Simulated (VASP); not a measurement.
```
Fe
1.0
   -1.41452     1.41452     1.41452
    1.41452    -1.41452     1.41452
    1.41452     1.41452    -1.41452
Fe
1
Direct
  0.00000   0.00000   0.00000
```
Starting moments (μB, in the order of the record's atoms Fe): 2.7.

All values below come from r2SCAN meta-GGA, VASP's PBE PAW potentials (set 64) (plane waves; VASP 6.6.1). Settings: 520 eV cut-off, 18×18×18 Γ-centred mesh, first-order Methfessel-Paxton smearing of 0.10 eV, potentials Fe.

Problem. The job: Fe (bcc), 1 atom, r2SCAN, static run, 520 eV, 18×18×18 Γ-centred mesh. Roughly how much core time does it take on a busy server core?

Solution. About 70 core-seconds (one run on a shared machine, a rough figure). It had 195 irreducible k-points, 9 bands, up to 321 plane waves and 18 electronic steps.

The compound is Fe in the bcc structure. This cell is one point of a volume scan, at 0.97 of the reference volume.
